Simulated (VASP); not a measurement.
# NiMoIrPdW (Cm) in VASP: notebook

Runs on NiMoIrPdW. Level: PBE. Tasks: single point.

Program: VASP 6.6.1. These are calculated values, not measurements. Logs are shortened: lines on timing, memory, paths and dates and some standing lists are left out, and cuts for length are marked.

### 1 The cell of the first run

The structure is monoclinic, space group Cm (No. 8). The conventional cell has a = 4.673 Å, b = 2.825 Å, c = 11.085 Å, α = 90.00°, β = 100.91°, γ = 90.00°. Within 3.4 Å of Ni (site symmetry m) lie 3 Ir at 2.57 to 2.59 Å and 3 Pd at 2.65 Å and 6 Ni at 2.73 to 2.83 Å. Mo (site symmetry m) has 3 Ir at 2.67 Å and 6 Mo at 2.73 to 2.83 Å and 4 W at 2.78 to 3.48 Å within 3.5 Å. Pd (site symmetry m) has 3 Ni at 2.65 Å and 3 W at 2.72 to 2.74 Å and 6 Pd at 2.73 to 2.83 Å within 3.5 Å. Ir (site symmetry m) has 3 Ni at 2.57 to 2.59 Å and 3 Mo at 2.67 Å and 6 Ir at 2.73 to 2.83 Å within 3.4 Å. W (site symmetry m) has 3 Pd at 2.72 to 2.74 Å and 6 W at 2.73 to 2.83 Å and 4 Mo at 2.78 to 3.48 Å within 3.6 Å.

### 2 Single point, PBE, collinear spin, ferromagnetic start

The input, INCAR:

```
PREC = Accurate ; ENCUT = 520
EDIFF = 1E-6 ; ISMEAR = -1
SIGMA = 0.05 ; LREAL = F
LASPH = T ; NELM = 150
ALGO = Normal ; ISIF = 2
LWAVE = F ; LCHARG = F
ISPIN = 2 ; MAGMOM = 1 1 0 0.6 0
LORBIT = 11 ; LMAXMIX = 4
GGA = PE ; NBANDS = 40
```

The input, KPOINTS:

```
regular mesh
0
Gamma
  8 8 2
```

The input, POSCAR:

```
NiMoIrPdW
1.0
    2.3362547747     -1.4125704247      0.0153222615
    2.3362547747      1.4125704247      0.0153222615
   -2.1687675759      0.0000000000     10.8709521480
Ni Mo Pd Ir W
1 1 1 1 1
Direct
    0.4981876955      0.4981876955      0.2956845089
    0.3227821345      0.3227821345      0.9121034454
    0.2454507381      0.2454507381      0.4900332663
    0.7521285098      0.7521285098      0.1090017835
    0.6814409221      0.6814409221      0.6931869957
```

Potentials or basis: VASP PAW PBE potentials, release 64 (Ni, Mo_sv, Pd, Ir, W_sv).

Launch:

```console
$ cat potpaw_PBE.64/Ni/POTCAR potpaw_PBE.64/Mo_sv/POTCAR potpaw_PBE.64/Pd/POTCAR potpaw_PBE.64/Ir/POTCAR potpaw_PBE.64/W_sv/POTCAR > POTCAR
$ mpirun -np 1 vasp_std > vasp.out
```

OUTCAR:

```text
PREC = Accurate
   ENCUT = 520
   EDIFF = 1E-6
   ISMEAR = -1
   LREAL = F
   LASPH = T
   NELM = 150
   ISIF = 2
   ISPIN = 2
   LORBIT = 11
   GGA = PE

 ion  position               nearest neighbor table
   1  0.498  0.498  0.296-   4 2.57   4 2.59   4 2.59   3 2.65   3 2.65   3 2.65
   2  0.323  0.323  0.912-   4 2.67   4 2.67   4 2.67   5 2.78   5 2.78   5 3.20   5 3.48
   3  0.245  0.245  0.490-   1 2.65   1 2.65   1 2.65   5 2.72   5 2.72   5 2.74
   4  0.752  0.752  0.109-   1 2.57   1 2.59   1 2.59   2 2.67   2 2.67   2 2.67
   5  0.681  0.681  0.693-   3 2.72   3 2.72   3 2.74   2 2.78   2 2.78   2 3.20   2 3.48

  LATTYP: Found a base centered monoclinic cell.
 ALAT       =     4.6726100389
 B/A-ratio  =     0.6046172965
 C/A-ratio  =     2.3723737056
 COS(beta)  =    -0.1892099329

  Lattice vectors:

 A1 = (   2.3362547747,  -1.4125704247,   0.0153222615)
 A2 = (   2.3362547747,   1.4125704247,   0.0153222615)
 A3 = (  -2.1687675759,   0.0000000000,  10.8709521480)

Analysis of symmetry for initial positions (statically):
=====================================================================
 Subroutine PRICEL returns:
 Original cell was already a primitive cell.

 Routine SETGRP: Setting up the symmetry group for a
 base centered monoclinic supercell.

 Subroutine GETGRP returns: Found  2 space group operations
 (whereof  2 operations were pure point group operations)
 out of a pool of  4 trial point group operations.

The static configuration has the point symmetry C_1h.

Analysis of symmetry for dynamics (positions and initial velocities):
=====================================================================
 Subroutine PRICEL returns:
 Original cell was already a primitive cell.

 Routine SETGRP: Setting up the symmetry group for a
 base centered monoclinic supercell.

 Subroutine GETGRP returns: Found  2 space group operations
 (whereof  2 operations were pure point group operations)
 out of a pool of  4 trial point group operations.

The dynamic configuration has the point symmetry C_1h.

Analysis of structural, dynamic, and magnetic symmetry:
=====================================================================
 Subroutine PRICEL returns:
 Original cell was already a primitive cell.

 Routine SETGRP: Setting up the symmetry group for a
 base centered monoclinic supercell.

 Subroutine GETGRP returns: Found  2 space group operations
 (whereof  2 operations were pure point group operations)
 out of a pool of  4 trial point group operations.

The overall configuration has the point symmetry C_1h.

 Subroutine INISYM returns: Found  2 space group operations
 (whereof  2 operations are pure point group operations),
 and found     1 'primitive' translations

----------------------------------------------------------------------------------------

                                     Primitive cell

  volume of cell :      71.8449

  direct lattice vectors                    reciprocal lattice vectors
     2.336254775 -1.412570425  0.015322261     0.213738094 -0.353964653  0.042640998
     2.336254775  1.412570425  0.015322261     0.213738094  0.353964653  0.042640998
    -2.168767576  0.000000000 10.870952148    -0.000602514  0.000000000  0.091868060

  length of vectors
     2.730142185  2.730142185 11.085177193     0.415684018  0.415684018  0.091870036

  position of ions in fractional coordinates (direct lattice)
     0.498187696  0.498187696  0.295684509
     0.322782135  0.322782135  0.912103445
     0.245450738  0.245450738  0.490033266
     0.752128510  0.752128510  0.109001783
     0.681440922  0.681440922  0.693186996

  ion indices of the primitive-cell ions
   primitive index   ion index
                 1           1
                 2           2
                 3           3
                 4           4
                 5           5

----------------------------------------------------------------------------------------

 KPOINTS: regular mesh

Automatic generation of k-mesh.
 Grid dimensions read from file:
 generate k-points for:    8    8    2

 Generating k-lattice:

  Cartesian coordinates                     Fractional coordinates (reciprocal lattice)
     0.026717262 -0.044245582  0.005330125     0.125000000 -0.000000000  0.000000000
     0.026717262  0.044245582  0.005330125    -0.000000000  0.125000000  0.000000000
    -0.000301257  0.000000000  0.045934030    -0.000000000 -0.000000000  0.500000000

  Length of vectors
     0.051960502  0.051960502  0.045935018

  Shift w.r.t. Gamma in fractional coordinates (k-lattice)
     0.000000000  0.000000000  0.000000000

 Subroutine IBZKPT returns following result:
 ===========================================

 Found     42 irreducible k-points:

 Following reciprocal coordinates:
            Coordinates               Weight
  0.000000  0.000000  0.000000      1.000000
  0.125000  0.000000 -0.000000      4.000000
  0.250000  0.000000 -0.000000      4.000000
  0.375000  0.000000 -0.000000      4.000000
  0.500000  0.000000 -0.000000      2.000000
  0.125000  0.125000  0.000000      2.000000
[... 16 lines left out ...]
  0.125000  0.000000  0.500000      4.000000
  0.250000  0.000000  0.500000      4.000000
 [... further k-points ...]
   k-points           NKPTS =     42   k-points in BZ     NKDIM =     42   number of bands    NBANDS=     40
   number of dos      NEDOS =    301   number of ions     NIONS =      5
   total plane-waves  NPLWV =  33600
   dimension x,y,z NGX =    20 NGY =   20 NGZ =   84
   dimension x,y,z NGXF=    40 NGYF=   40 NGZF=  168
   ions per type =               1   1   1   1   1
   NGX,Y,Z   is equivalent  to a cutoff of  12.18, 12.18, 12.60 a.u.
   NGXF,Y,Z  is equivalent  to a cutoff of  24.36, 24.36, 25.20 a.u.
 SYSTEM =  unknown system
   PREC   = accura    normal or accurate (medium, high low for compatibility)
   ISTART =      0    job   : 0-new  1-cont  2-samecut
   ICHARG =      2    charge: 1-file 2-atom 10-const
   ISPIN  =      2    spin polarized calculation?
   LNONCOLLINEAR =      F non collinear calculations
   LSORBIT =      F    spin-orbit coupling
   LASPH  =      T    aspherical Exc in radial PAW
   ENCUT  =  520.0 eV  38.22 Ry    6.18 a.u.   5.08  5.08 20.61*2*pi/ulx,y,z
   NELM   =    150;   NELMIN=  2; NELMDL= -5     # of ELM steps
   EDIFF  = 0.1E-05   stopping-criterion for ELM
   LREAL  =      F    real-space projection
   EDIFFG = 0.1E-04   stopping-criterion for IOM
   NSW    =      0    number of steps for IOM
   IBRION =     -1    ionic relax: 0-MD 1-quasi-New 2-CG
   NFREE  =      0    steps in history (QN), initial steepest desc. (CG)
   ISIF   =      2    stress and relaxation
   ISYM   =      2    0-nonsym 1-usesym 2-fastsym
   POTIM  = 0.5000    time-step for ionic-motion
   TEBEG  =    0.0;   TEEND  =   0.0 temperature during run
   PSTRESS=    0.0 pullay stress
   NELECT =      57.0000    total number of electrons
   NUPDOWN=      -1.0000    fix difference up-down
   EMIN   =  10.00;   EMAX   =-10.00  energy-range for DOS
   EFERMI =   0.00;   METHOD = LEGACY
   ISMEAR =    -1;   SIGMA  =   0.05  broadening in eV -4-tet -1-fermi 0-gaus
   EFERMI_NEDOS =   21; number of points for ismear=-14 and -15
   IALGO  =     38    algorithm
   IMIX   =      4    mixing-type and parameters
     AMIX     =   0.40;   BMIX     =  1.00
     AMIX_MAG =   1.60;   BMIX_MAG =  1.00
  volume/ion in A,a.u.               =      14.37        96.97
  Fermi-wavevector in a.u.,A,eV,Ry     =   1.515542  2.863958 31.250764  2.296866
  Thomas-Fermi vector in A             =   2.625051
   LORBIT       =     11    0 simple, 1 ext, 2 COOP (PROOUT), +10 PAW based schemes
   GGA     = PE    functional components
   LHFCALC =     F    Hartree Fock is set to
   AEXX    =    0.0000 exact exchange contribution
   IVDW    =     0    specifies the selected vdW correction
   LEPSILON=     F    determine dielectric tensor
   LRPA    =     F    only Hartree local field effects (RPA)
 spin polarized calculation
  energy-cutoff  :      520.00
  volume of cell :       71.84
 maximum number of plane-waves:      1968
   NGX = 11   NGY = 11   NGZ = 41

 number of electron      57.0000003 magnetization       0.0017848

 number of electron      57.0000003 magnetization      -0.0006807

 Free energy of the ion-electron system (eV)
  ---------------------------------------------------
  ext. energy  EPLUGINS =         0.00000000
  ---------------------------------------------------
  free energy    TOTEN  =       -43.26406626 eV

  energy without entropy =      -43.24184123  energy(sigma->0) =      -43.25295374

 E-fermi :  10.6887     XC(G=0): -13.4360

 val. band max:       10.6690761395   @ k =   0.2500   0.2500   0.5000
 cond. band min:      10.6984831725   @ k =   0.5000   0.3750   0.5000
 fundamental gap:      0.0294070330
 Fermi energy:        10.6886526702

 spin component 1

 k-point     1 :       0.0000    0.0000    0.0000
  band No.  band energies     occupation
      1     -63.3569      1.00000
      2     -50.3619      1.00000
      3     -27.7492      1.00000
      4     -26.9737      1.00000
      5     -26.8816      1.00000
      6     -24.5008      1.00000
[... 32 lines left out ...]
     39      20.1975      0.00000
     40      22.3615      0.00000

 k-point     2 :       0.1250    0.0000   -0.0000
  band No.  band energies     occupation
      1     -63.3421      1.00000
      2     -50.3346      1.00000
      3     -27.7221      1.00000
      4     -27.1340      1.00000
      5     -26.9395      1.00000
      6     -24.4755      1.00000
[... 935 lines left out ...]
     39      19.3956      0.00000
     40      23.9135      0.00000

 k-point    24 :       0.2500    0.0000    0.5000
  band No.  band energies     occupation
      1     -63.3062      1.00000
      2     -50.2680      1.00000
      3     -27.6569      1.00000
      4     -27.5498      1.00000
      5     -27.0322      1.00000
      6     -24.4205      1.00000
[... 32 lines left out ...]
     39      19.6497      0.00000
     40      21.6263      0.00000

 [... further k-points ...]

 spin component 2

 k-point     1 :       0.0000    0.0000    0.0000
  band No.  band energies     occupation
      1     -63.3569      1.00000
      2     -50.3621      1.00000
      3     -27.7493      1.00000
      4     -26.9738      1.00000
      5     -26.8817      1.00000
      6     -24.5010      1.00000
[... 32 lines left out ...]
     39      20.1976      0.00000
     40      22.3613      0.00000

 k-point     2 :       0.1250    0.0000   -0.0000
  band No.  band energies     occupation
      1     -63.3421      1.00000
      2     -50.3347      1.00000
      3     -27.7222      1.00000
      4     -27.1341      1.00000
      5     -26.9395      1.00000
      6     -24.4757      1.00000
[... 935 lines left out ...]
     39      19.3956      0.00000
     40      23.9133      0.00000

 k-point    24 :       0.2500    0.0000    0.5000
  band No.  band energies     occupation
      1     -63.3063      1.00000
      2     -50.2682      1.00000
      3     -27.6570      1.00000
      4     -27.5499      1.00000
      5     -27.0322      1.00000
      6     -24.4207      1.00000
[... 32 lines left out ...]
     39      19.6497      0.00000
     40      21.6266      0.00000

 [... further k-points ...]

------------------------ aborting loop because EDIFF is reached ----------------------------------------

  FORCE on cell =-STRESS in cart. coord.  units (eV):
  Direction    XX          YY          ZZ          XY          YZ          ZX
  --------------------------------------------------------------------------------------
  -------------------------------------------------------------------------------------
  Total        2.4197565      2.4217068      2.3840151      0.0000000      0.0000000     -0.0002764
  in kB       53.9618075     54.0052993     53.1647567      0.0000000      0.0000000     -0.0061649
  external PRESSURE =      53.7106212 kB  Pullay stress =       0.0000000 kB

 VOLUME and BASIS-vectors are now :
 -----------------------------------------------------------------------------
  energy-cutoff  :      520.00
  volume of cell :       71.84
      direct lattice vectors                 reciprocal lattice vectors
     2.336254775 -1.412570425  0.015322261     0.213738094 -0.353964653  0.042640998
     2.336254775  1.412570425  0.015322261     0.213738094  0.353964653  0.042640998
    -2.168767576  0.000000000 10.870952148    -0.000602514  0.000000000  0.091868060

 POSITION                                       TOTAL-FORCE (eV/Angst)
 -----------------------------------------------------------------------------------
      1.68652      0.00000      3.22964        -0.002197      0.000000      0.019680
     -0.46994      0.00000      9.92532        -0.001030      0.000000     -0.006730
      0.08410      0.00000      5.33465         0.000054      0.000000     -0.025548
      3.27793      0.00000      1.20800         0.002373      0.000000      0.020009
      1.68068      0.00000      7.55649         0.000800      0.000000     -0.007411
 -----------------------------------------------------------------------------------
    total drift:                                0.000019      0.000000      0.000010

  FREE ENERGIE OF THE ION-ELECTRON SYSTEM (eV)
  ---------------------------------------------------
  free  energy   TOTEN  =       -43.2640662584 eV

  energy  without entropy=      -43.2418412310  energy(sigma->0) =      -43.25295374

 total charge

# of ion       s       p       d       tot
------------------------------------------
    1        0.441   0.402   8.330   9.173
    2        2.379   6.219   3.977  12.576
    3        0.541   0.592   8.483   9.616
    4        0.704   0.710   6.977   8.390
    5        2.422   6.304   3.362  12.088
--------------------------------------------------
tot          6.487  14.226  31.130  51.842

 magnetization (x)

# of ion       s       p       d       tot
------------------------------------------
    1        0.000   0.000  -0.000  -0.000
    2       -0.000  -0.000  -0.000  -0.000
    3        0.000   0.000   0.000   0.000
    4        0.000   0.000   0.000   0.000
    5       -0.000  -0.000  -0.000  -0.000
--------------------------------------------------
tot          0.000   0.000  -0.000  -0.000
```

Run time: 5 min. Hardware: 1 thread of Intel Xeon Platinum 8259CL at 2.50GHz (Skylake/Cascade Lake), shared host; peak memory 0.37 GiB.

What came out:

```yaml
Free_energy: -43.2641 eV
Pressure: 5.4 GPa
Largest_force: 0.026 eV/Å
Net_moment: 0.00 μB per cell
Valence_electrons_inside_the_program's_atomic_spheres: Ni 9.17; Mo 12.58; Pd 9.62; Ir 8.39; W 12.09
```

Forces in eV/Å, atoms in the order of the input:
```
Ni  -0.002  0.000  0.020
Mo  -0.001  0.000 -0.007
Pd   0.000  0.000 -0.026
Ir   0.002  0.000  0.020
W    0.001  0.000 -0.007
```

Stress tensor (GPa, compression positive):
```
5.40 0.00 0.00
0.00 5.40 0.00
0.00 0.00 5.32
```

Levels at points of the mesh, in eV from the Fermi level:
Spin up:
| k point | band 25 | band 26 | band 27 | band 28 | band 29 | band 30 | band 31 | band 32 |
| --- | --- | --- | --- | --- | --- | --- | --- | --- |
| (0.00, 0.00, 0.00) | -1.25 | -0.88 | -0.85 | -0.78 | -0.73 | -0.56 | -0.22 | 0.04 |
| (0.50, 0.00, 0.00) | -0.51 | -0.40 | -0.21 | 0.89 | 1.35 | 1.40 | 1.65 | 1.95 |
| (0.50, 0.50, 0.00) | -0.38 | -0.16 | -0.08 | 0.30 | 1.14 | 1.15 | 1.81 | 2.89 |
| (0.00, 0.00, 0.50) | -1.57 | -1.43 | -0.96 | -0.89 | -0.53 | -0.49 | 0.02 | 0.27 |
| (0.50, 0.00, 0.50) | -0.48 | -0.21 | -0.16 | 0.77 | 0.90 | 1.09 | 1.69 | 2.55 |
| (0.50, 0.50, 0.50) | -0.17 | -0.16 | 0.24 | 0.61 | 0.87 | 1.14 | 1.94 | 2.67 |
Spin down:
| k point | band 26 | band 27 | band 28 | band 29 | band 30 | band 31 |
| --- | --- | --- | --- | --- | --- | --- |
| (0.00, 0.00, 0.00) | -0.88 | -0.85 | -0.78 | -0.73 | -0.56 | -0.22 |
| (0.50, 0.00, 0.00) | -0.40 | -0.21 | 0.89 | 1.35 | 1.40 | 1.65 |
| (0.50, 0.50, 0.00) | -0.16 | -0.08 | 0.30 | 1.14 | 1.15 | 1.81 |
| (0.00, 0.00, 0.50) | -1.43 | -0.96 | -0.89 | -0.53 | -0.49 | 0.02 |
| (0.50, 0.00, 0.50) | -0.21 | -0.16 | 0.77 | 0.90 | 1.09 | 1.69 |
| (0.50, 0.50, 0.50) | -0.16 | 0.24 | 0.61 | 0.87 | 1.14 | 1.94 |

Caveat: the cell stands under pressure; spin-orbit coupling is left out, which moves the levels of the heavy elements.

(Part 1 of 2 ends here.)
